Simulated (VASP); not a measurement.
Here is a VASP 6.6.1 calculation.

INCAR

```
  PREC = Accurate
  ENCUT = 600
  EDIFF = 1E-7
  ISMEAR = 0
  SIGMA = 0.05
  LREAL = False
  LASPH = True
  NELM = 100
  ALGO = Normal
  ISIF = 4
  LWAVE = False
  LCHARG = False
  GGA = PS
  IBRION = 2
  NSW = 60
  EDIFFG = -0.01
```

The input KPOINTS:

```
regular mesh
0
Gamma
  8 8 8
```

Contents of POSCAR:

```
AcAs
1.0
    4.3399972451      0.0000000000      0.0000000000
   -2.1699986226      3.7585478666      0.0000000000
    0.0000000000      0.0000000000      3.9760847135
Ac As
1 1
Direct
    0.0000000000      0.0000000000      0.0000000000
    0.6666666667      0.3333333333      0.5000000000
```

Potentials or basis: VASP PAW PBE potentials, release 64 (Ac, As).

Command:

```bash
$ cat potpaw_PBE.64/Ac/POTCAR potpaw_PBE.64/As/POTCAR > POTCAR
$ mpirun -np 1 vasp_std > vasp.out
```

Predict the band gap on the k mesh.

0.08 eV, indirect (least direct gap 0.19 eV).

Final structure:
```xyz
2
Lattice="4.3411 0.0000 0.0000 -2.1705 3.7595 0.0000 0.0000 0.0000 3.9741" Properties=species:S:1:pos:R:3 pbc="T T T"
Ac    2.1705    3.7595    0.0000
As    2.1705    1.2532    1.9870
```

Caveat: spin-orbit coupling is left out, which moves the levels of the heavy elements. A k mesh can miss the band edges.

Timing: the PBEsol cell relaxation behind this (2 atoms in its input) took 24 s (wall time) on one MPI rank of Intel Xeon 6975P-C (Granite Rapids). The host was shared with other jobs.
